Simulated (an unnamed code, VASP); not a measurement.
# Zr8C7N (random rock-salt alloy of ZrC and ZrN) in two plane-wave programs

Aim: how closely do two programs agree when they are given the same cell, functional and k mesh? Of the first pair: The structure shown is the start of the unnamed-code relaxation below; VASP solves that cell, so the two are compared at the walk's first step.

Program: the unnamed code. Level of theory: plane waves, with VASP 6.6.1 beside it; PBE. Results are calculated unless marked as measured.

**1. The structure**

The cell holds 64 atoms: 32 Zr, 4 N and 28 C. Its edges and angles: a = 9.366 Å, b = 9.366 Å, c = 9.366 Å, α = 90.0°, β = 90.0°, γ = 90.0°. It derives from ZrC (rock-salt), repeated 2×2×2. As first built, before any earlier steps moved the atoms or strained the cell (in the runner's words): rock-salt ZrC, 2 x 2 x 2 conventional cells, 4 of 32 C sites given to N at random (x = 0.125), lattice by Vegard's rule (a = 4.683 A); displaced by a Gaussian of 0.02 A.

Structure file:

```xyz
64
Lattice="9.3658 0.0000 0.0000 0.0000 9.3658 0.0000 0.0000 0.0000 9.3658" Properties=species:S:1:pos:R:3 pbc="T T T"
Zr    0.0330    9.3646    9.3599
Zr    9.3602    2.3372    2.3383
Zr    2.3076    0.0344    2.3410
Zr    2.3668    2.3431    9.3492
Zr    0.0123    9.3303    4.6970
Zr    0.0333    2.3269    7.0096
Zr    2.3377    9.3553    6.9979
Zr    2.3399    2.3491    4.6887
Zr    9.3515    4.6990    9.3629
Zr    0.0032    7.0282    2.3132
Zr    2.3495    4.6998    2.3499
Zr    2.3414    7.0383    0.0241
Zr    0.0102    4.6874    4.6882
Zr    0.0289    6.9865    7.0482
Zr    2.3650    4.6895    7.0493
Zr    2.3218    7.0198    4.6755
Zr    4.7299    0.0078    9.3478
Zr    4.6764    2.3568    2.3359
Zr    7.0297    0.0006    2.3343
Zr    7.0324    2.3569    0.0313
Zr    4.7000    0.0033    4.6756
Zr    4.6963    2.3395    7.0309
Zr    7.0287    0.0644    7.0358
Zr    7.0651    2.3280    4.6976
Zr    4.6711    4.6656    9.3615
Zr    4.6728    7.0551    2.3059
Zr    7.0185    4.7122    2.3617
Zr    7.0700    7.0425    0.0292
Zr    4.6507    4.6619    4.7277
Zr    4.7067    7.0321    7.0550
Zr    7.0330    4.6685    7.0571
Zr    7.0398    7.0567    4.6499
N     2.3354    9.3457    9.3490
N     2.3435    7.0144    2.3160
N     0.0240    7.0454    0.0346
N     4.6818    0.0041    7.0330
C     2.3263    2.3152    2.3456
C     0.0013    9.3091    2.3505
C     9.3626    2.3186    0.0059
C     2.3493    0.0022    4.6964
C     2.3524    2.3648    7.0219
C     0.0486    0.0218    7.0195
C     9.3558    2.3068    4.6576
C     2.3271    4.6867    9.3608
C     0.0258    4.6934    2.3522
C     2.3433    4.6872    4.6884
C     2.3502    7.0398    7.0292
C     9.3375    4.6994    7.0123
C     9.3548    7.0520    4.6942
C     7.0191    9.3463    0.0105
C     7.0436    2.3419    2.3497
C     4.7015    9.3422    2.3382
C     4.6898    2.3441    9.3447
C     7.0282    0.0411    4.6615
C     7.0093    2.3474    7.0338
C     4.6909    2.3210    4.6968
C     7.0261    4.6522    9.3543
C     7.0235    7.0193    2.3545
C     4.6710    4.6626    2.3469
C     4.7080    7.0456    9.3610
C     7.0340    4.6807    4.6637
C     7.0216    7.0135    7.0097
C     4.6852    4.6882    7.0153
C     4.6913    7.0324    4.7091
```

**2. The unnamed code: relaxation, PBE**

The unnamed code runs on its PAW soft_1 files.

The two programs are compared at the cell with which this relaxation starts, whose forces are those of its first step.

File input.yaml:

```yaml
crystal:
  lattice:
    - [9.3658, 0.0, 0.0]
    - [0.0, 9.3658, 0.0]
    - [0.0, 0.0, 9.3658]
  atoms:
    - { symbol: Zr, position: [0.0035186023868590734, 0.9998744307495868, 0.9993657540918108] }
    - { symbol: "N", position: [0.24935092616091872, 0.9978491037904793, 0.9982058251608172] }
    - { symbol: Zr, position: [0.9994063582314947, 0.24954661673239087, 0.2496602539838784] }
    - { symbol: C, position: [0.2483873691164192, 0.24720052164081702, 0.2504427490790798] }
    - { symbol: Zr, position: [0.24639063817922865, 0.0036690230095210155, 0.2499528570372251] }
    - { symbol: C, position: [0.00013507977304871562, 0.9939464536084811, 0.25096507538175045] }
    - { symbol: Zr, position: [0.2527047347463176, 0.2501761505328047, 0.9982257262033876] }
    - { symbol: C, position: [0.9996612194910601, 0.24756203379695998, 0.0006270310468593728] }
    - { symbol: Zr, position: [0.0013152908337307194, 0.9962071539432928, 0.501502237575553] }
    - { symbol: C, position: [0.25084188117728895, 0.00023430150255695205, 0.5014459065765734] }
    - { symbol: Zr, position: [0.0035547099242379727, 0.24844994171230422, 0.7484265524456807] }
    - { symbol: C, position: [0.25117339755674234, 0.25249677501702816, 0.749740226503059] }
    - { symbol: Zr, position: [0.2495980394818164, 0.9988830323737612, 0.7471763446841502] }
    - { symbol: C, position: [0.0051907840212311596, 0.0023279050452020607, 0.7494779617813437] }
    - { symbol: Zr, position: [0.24983879737303932, 0.25081463463750503, 0.5006237647244033] }
    - { symbol: C, position: [0.9989356839979739, 0.24630353802602592, 0.4972979775737865] }
    - { symbol: Zr, position: [0.9984687618500505, 0.5017232230763822, 0.9996946476262614] }
    - { symbol: C, position: [0.24846961382106572, 0.5004071934389033, 0.99946782435562] }
    - { symbol: Zr, position: [0.0003369397529042422, 0.7504081373210943, 0.24698073619050528] }
    - { symbol: "N", position: [0.2502211293751303, 0.748936808083763, 0.24728397291632048] }
    - { symbol: Zr, position: [0.25085614085717584, 0.5018078914734725, 0.250897713924856] }
    - { symbol: C, position: [0.0027547487877367803, 0.5011185050308384, 0.2511508375915293] }
    - { symbol: Zr, position: [0.24999169827861295, 0.7514852013930652, 0.002573379517040907] }
    - { symbol: "N", position: [0.0025621957223014194, 0.7522435398756578, 0.0036906449324779138] }
    - { symbol: Zr, position: [0.001089152550415601, 0.5004835110449073, 0.5005638128815473] }
    - { symbol: C, position: [0.25019336052340896, 0.5004555402339502, 0.5005906212796235] }
    - { symbol: Zr, position: [0.003090536381018451, 0.7459539411707993, 0.7525511405890083] }
    - { symbol: C, position: [0.250938139979992, 0.7516507486902037, 0.7505193988429474] }
    - { symbol: Zr, position: [0.2525178508568521, 0.5007097405607677, 0.7526616939379455] }
    - { symbol: C, position: [0.9969831233227161, 0.5017621007985111, 0.7487171637369245] }
    - { symbol: Zr, position: [0.24790221836675025, 0.749516611227292, 0.4992072642727278] }
    - { symbol: C, position: [0.9988306821280766, 0.7529531751629827, 0.5012053698479813] }
    - { symbol: Zr, position: [0.5050221973027269, 0.0008337300557110611, 0.9980759499453534] }
    - { symbol: C, position: [0.7494421698710474, 0.9979144907799159, 0.0011213993626626082] }
    - { symbol: Zr, position: [0.49931112698945734, 0.2516382848753469, 0.24941023989623315] }
    - { symbol: C, position: [0.7520550072328416, 0.25004919226528405, 0.2508795293555948] }
    - { symbol: Zr, position: [0.7505668201592527, 6.482391621897073e-05, 0.24923297518293075] }
    - { symbol: C, position: [0.5019845865525189, 0.9974784206301771, 0.2496484804953542] }
    - { symbol: Zr, position: [0.7508613487149762, 0.2516539560203374, 0.003344367322110535] }
    - { symbol: C, position: [0.5007409695340747, 0.2502832638734914, 0.9977441091859219] }
    - { symbol: Zr, position: [0.501828834873271, 0.0003527568261580372, 0.49921548007517114] }
    - { symbol: C, position: [0.7504119736983388, 0.0043867070924075695, 0.49771171271769055] }
    - { symbol: Zr, position: [0.5014333421398341, 0.24979037636865722, 0.7507034575605835] }
    - { symbol: C, position: [0.7483905751617262, 0.25063670365619994, 0.7510139282638048] }
    - { symbol: Zr, position: [0.7504689131595049, 0.0068799843453211705, 0.7512186022541774] }
    - { symbol: "N", position: [0.4998848160886177, 0.00043825657664362026, 0.7509283947186203] }
    - { symbol: Zr, position: [0.7543485748062561, 0.2485613800924726, 0.5015654931548221] }
    - { symbol: C, position: [0.5008579089719639, 0.2478171889439231, 0.5014869137654717] }
    - { symbol: Zr, position: [0.4987415324886052, 0.49815426646903915, 0.9995460449483922] }
    - { symbol: C, position: [0.7501839599743585, 0.4967263218104641, 0.998768510128838] }
    - { symbol: Zr, position: [0.49891753585640175, 0.7532820222920666, 0.2462021280144168] }
    - { symbol: C, position: [0.7499111806818616, 0.7494634623485641, 0.25138812039050346] }
    - { symbol: Zr, position: [0.7493793373148342, 0.503132579463844, 0.25215877546208204] }
    - { symbol: C, position: [0.49872403190633163, 0.4978290686350467, 0.2505836434228041] }
    - { symbol: Zr, position: [0.7548754926394171, 0.7519348313944244, 0.0031187773451041346] }
    - { symbol: C, position: [0.502676660226241, 0.7522725281849527, 0.9994922861181781] }
    - { symbol: Zr, position: [0.4965625175955851, 0.49776273596833953, 0.5047793756533363] }
    - { symbol: C, position: [0.7510356251194028, 0.499759858341614, 0.49795076115189474] }
    - { symbol: Zr, position: [0.5025461613424843, 0.7508278394509531, 0.7532773343502449] }
    - { symbol: C, position: [0.7497033221052449, 0.7488374832756403, 0.7484375579035408] }
    - { symbol: Zr, position: [0.7509220967486044, 0.49846342970952334, 0.7534970752828547] }
    - { symbol: C, position: [0.5002483905481342, 0.5005702635147107, 0.7490375634120654] }
    - { symbol: Zr, position: [0.7516462147131386, 0.7534566619473698, 0.4964760950230944] }
    - { symbol: C, position: [0.5009011212520449, 0.7508614671145392, 0.5028005384642565] }
kpoints:
  mp_grid:
    grid: [2, 2, 2]
hamiltonian:
  xc: pbe
  pseudopotentials:
    kind: paw
    xc_functional: pbe
    paw:
      folder: "./paw"
scf:
  occupations:
    method: gaussian
    width: 0.05
relax:
  f_tol: 0.03
  max_steps: 49
output:
  forces: true
```

Launch:

```bash
$ python scan.py
```

This run, without the script's others, took 2.1 min on 4 threads of Arm Neoverse V2, shared host.

**3. VASP: single point, PBE, start cell, pair 1**

The same cell, functional, mesh and smearing now go to VASP, with its own data sets.

Lines of VASP's logs that name or quote its potential files are left out.

File INCAR:

```
SYSTEM = Zr8C7N
PREC = Accurate
ENCUT = 520
EDIFF = 1E-06
NELM = 120
ISMEAR = 0
SIGMA = 0.05
LREAL = Auto
ALGO = Normal
GGA = PE
NBANDS = 304
LASPH = .TRUE.
LORBIT = 11
LWAVE = .FALSE.
LCHARG = .FALSE.
ISIF = 2
GGA_COMPAT = .FALSE.
KPAR = 8
```

File POSCAR:

```
Zr8C7N
1.0
    9.3658000000      0.0000000000      0.0000000000
    0.0000000000      9.3658000000      0.0000000000
    0.0000000000      0.0000000000      9.3658000000
Zr N C
32 4 28
Direct
    0.0035234577      0.9998718743      0.9993700485
    0.9994020799      0.2495462214      0.2496636699
    0.2463857866      0.0036729377      0.2499519528
    0.2527066561      0.2501761729      0.9982275940
    0.0013132888      0.9962096137      0.5015054774
    0.0035554891      0.2484464755      0.7484251212
    0.2495996071      0.9988788998      0.7471758953
    0.2498345043      0.2508168016      0.5006192744
    0.9984731683      0.5017190203      0.9996903628
    0.0003416686      0.7504110701      0.2469837067
    0.2508595101      0.5018044374      0.2509022187
    0.2499946614      0.7514894617      0.0025731918
    0.0010890687      0.5004804715      0.5005658887
    0.0030856948      0.7459587008      0.7525464990
    0.2525144675      0.5007046915      0.7526639476
    0.2479019411      0.7495141899      0.4992098913
    0.5050182579      0.0008328173      0.9980781140
    0.4993059856      0.2516389417      0.2494074185
    0.7505712272      0.0000640629      0.2492365842
    0.7508595101      0.2516496188      0.0033419462
    0.5018257917      0.0003523458      0.4992205685
    0.5014307374      0.2497917957      0.7506993530
    0.7504644558      0.0068760811      0.7512225330
    0.7543509364      0.2485639241      0.5015695402
    0.4987400969      0.4981528540      0.9995408828
    0.4989216084      0.7532832219      0.2462042751
    0.7493753870      0.5031284033      0.2521621218
    0.7548741165      0.7519379017      0.0031177262
    0.4965619595      0.4977577997      0.5047833607
    0.5025411604      0.7508274787      0.7532725448
    0.7509235730      0.4984624912      0.7534967648
    0.7516496188      0.7534540562      0.4964765423
    0.2493540328      0.9978538940      0.9982062397
    0.2502188815      0.7489376241      0.2472826667
    0.0025625147      0.7522475389      0.0036942920
    0.4998825514      0.0004377629      0.7509235730
    0.2483824126      0.2471972496      0.2504431015
    0.0001388029      0.9939460591      0.2509662816
    0.9996583314      0.2475602725      0.0006299515
    0.2508381558      0.0002348972      0.5014414145
    0.2511691473      0.2524931132      0.7497384100
    0.0051890922      0.0023276175      0.7494821585
    0.9989322855      0.2463003694      0.4972986824
    0.2484678298      0.5004057315      0.9994661428
    0.0027547033      0.5011211002      0.2511477930
    0.2501975272      0.5004591172      0.5005872429
    0.2509342501      0.7516496188      0.7505178415
    0.9969783681      0.5017617288      0.7487134041
    0.9988255141      0.7529522305      0.5012065173
    0.7494394499      0.9979179568      0.0011211002
    0.7520553503      0.2500480472      0.2508808644
    0.5019859489      0.9974801939      0.2496529928
    0.5007367230      0.2502829443      0.9977471225
    0.7504110701      0.0043883064      0.4977150911
    0.7483930898      0.2506352901      0.7510089902
    0.5008541716      0.2478165239      0.5014841231
    0.7501868500      0.4967221166      0.9987721284
    0.7499092443      0.7494608042      0.2513933674
    0.4987294198      0.4978325397      0.2505819044
    0.5026799633      0.7522688932      0.9994874971
    0.7510303444      0.4997651028      0.4979499883
    0.7497063785      0.7488415298      0.7484357983
    0.5002455743      0.5005658887      0.7490337184
    0.5008968801      0.7508595101      0.5027974119
```

File KPOINTS:

```
Automatic mesh
0
Gamma
2 2 2
0 0 0
```

Potentials, in the order of the species: Zr_sv, N and C (PBE family, release 64).

Launch:

```bash
$ mpirun -np 8 vasp_std
```

The log of the run:

```text
[banner, memory and clock lines left out]
running    8 mpi-ranks, on    1 nodes
[...]
|                                                                             |
|           W    W    AA    RRRRR   N    N  II  N    N   GGGG   !!!           |
|           W    W   A  A   R    R  NN   N  II  NN   N  G    G  !!!           |
|           W    W  A    A  R    R  N N  N  II  N N  N  G       !!!           |
|           W WW W  AAAAAA  RRRRR   N  N N  II  N  N N  G  GGG   !            |
|           WW  WW  A    A  R   R   N   NN  II  N   NN  G    G                |
|           W    W  A    A  R    R  N    N  II  N    N   GGGG   !!!           |
|                                                                             |
|     For optimal performance we recommend to set                             |
|       NCORE = 2 up to number-of-cores-per-socket                            |
|     NCORE specifies how many cores store one orbital (NPAR=cpu/NCORE).      |
|     This setting can greatly improve the performance of VASP for DFT.       |
|     The default, NCORE=1 might be grossly inefficient on modern             |
|     multi-core architectures or massively parallel machines. Do your        |
|     Unfortunately you need to use the default for GW and RPA                |
|     calculations (for HF NCORE is supported but not extensively tested      |
|     yet).                                                                   |
|                                                                             |

 LDA part: xc-table for (Slater+PW92), standard interpolation
 POSCAR, INCAR and KPOINTS ok, starting setup
[...]
entering main loop
       N       E                     dE             d eps       ncg     rms          rms(c)
DAV:   1     0.541975473043E+04    0.54198E+04   -0.27262E+05  4864   0.173E+03
DAV:   2    -0.100631438837E+03   -0.55204E+04   -0.53335E+04  5456   0.511E+02
DAV:   3    -0.692680350013E+03   -0.59205E+03   -0.58026E+03  6960   0.135E+02
DAV:   4    -0.739003602616E+03   -0.46323E+02   -0.46236E+02  7128   0.322E+01
[...]
DAV:  13    -0.628084175659E+03    0.62539E-04   -0.27723E-04  5792   0.352E-02    0.388E-02
DAV:  14    -0.628084152706E+03    0.22954E-04   -0.33235E-05  6672   0.117E-02    0.106E-02
DAV:  15    -0.628084152319E+03    0.38671E-06   -0.34352E-06  4048   0.432E-03
   1 F= -.62808415E+03 E0= -.62807930E+03  d E =-.970316E-02
```

From OUTCAR (step 3):

```text
  Total       11.1405023     11.2453713     11.2390837     -0.0742592     -0.1150332      0.0420814
  in kB       21.7260472     21.9305612     21.9182992     -0.1448191     -0.2243361      0.0820665
  external PRESSURE =      21.8583025 kB  Pullay stress =       0.0000000 kB

 POSITION                                       TOTAL-FORCE (eV/Angst)
 -----------------------------------------------------------------------------------
      0.03300      9.36460      9.35990        -0.425009      0.406493     -0.077279
      9.36020      2.33720      2.33830         0.087359      0.115814      0.039893
      2.30760      0.03440      2.34100         0.697116     -0.321572      0.146727
      2.36680      2.34310      9.34920        -0.554070     -0.042483      0.215502
      0.01230      9.33030      4.69700        -0.158524      0.551057     -0.170296
      0.03330      2.32690      7.00960        -0.380842      0.325505      0.256148
      2.33770      9.35530      6.99790         0.277929      0.131954      0.234455
      2.33990      2.34910      4.68870         0.052930     -0.232959     -0.166859
      9.35150      4.69900      9.36290         0.257627     -0.662720      0.194082
      0.00320      7.02820      2.31320        -0.040196     -0.234654      0.769860
      2.34950      4.69980      2.34990        -0.119487     -0.410715     -0.105723
      2.34140      7.03830      0.02410         0.400333     -0.257807     -0.504553
      0.01020      4.68740      4.68820        -0.371601     -0.076982     -0.108558
      0.02890      6.98650      7.04820        -0.631241      0.636120     -0.548676
[...]
-----------------------------------------------------------------------------------
    total drift:                                0.023684      0.009935     -0.001026

  FREE ENERGIE OF THE ION-ELECTRON SYSTEM (eV)
  ---------------------------------------------------
  free  energy   TOTEN  =      -628.0841523191 eV

  energy  without entropy=     -628.0744491621  energy(sigma->0) =     -628.07930074

[... 1 further part left out ...]
```

The run ends at a pressure of 2.19 GPa, with forces up to 1.1 eV/Å.

**4. Differences**

Known differences besides the potentials themselves: the unnamed code takes its cutoff from its data sets, VASP runs at 520 eV. Total energies have different zeros and are not compared.

Forces on 10 of the 64 atoms, those with the largest forces and the largest differences (eV/Å; atoms numbered as in POSCAR):

| atom | unnamed code x, y, z | VASP x, y, z |
| --- | --- | --- |
| Zr14 | -0.630, 0.635, -0.547 | -0.631, 0.636, -0.549 |
| Zr23 | 0.220, -1.007, -0.161 | 0.222, -1.009, -0.161 |
| Zr24 | -0.552, 0.487, -0.405 | -0.555, 0.489, -0.405 |
| Zr26 | 0.175, -0.506, 0.703 | 0.174, -0.511, 0.706 |
| Zr28 | -0.707, -0.299, -0.632 | -0.708, -0.303, -0.632 |
| Zr29 | 0.822, 0.393, -0.647 | 0.824, 0.392, -0.649 |
| Zr32 | -0.388, -0.588, 0.859 | -0.390, -0.589, 0.859 |
| C41 | 0.007, -0.384, 0.113 | 0.012, -0.366, 0.108 |
| C56 | -0.122, 0.203, -0.063 | -0.122, 0.213, -0.065 |
| C60 | -0.307, -0.011, 0.172 | -0.303, -0.023, 0.173 |

The forces differ by 3.1 meV/Å r.m.s., which is 0.9 % of the r.m.s. force of 0.327 eV/Å (both taken over all components).

**5. The unnamed code: relaxation, PBE**

This run makes the geometry at which the two programs are then compared.

The structure compared here is the end of the unnamed-code relaxation.

This is the run of step 2 again, met here at its other cell.

[end of part 1 of 3]

[Lines on the potential files, build, host, timing and source positions are cut from VASP's logs without a mark.]

[Logs are printed without paths, hosts, clocks, repeated set-up lines and the standing remarks that a program may print on its own settings, such as how far it seeks lower states.]

[Hosts, paths, dates, database ids (printed as entryN), source tags and the programs' standing remarks are cut or masked in the printed files.]

[VASP runs that did not converge can be left out without a line of their own.]
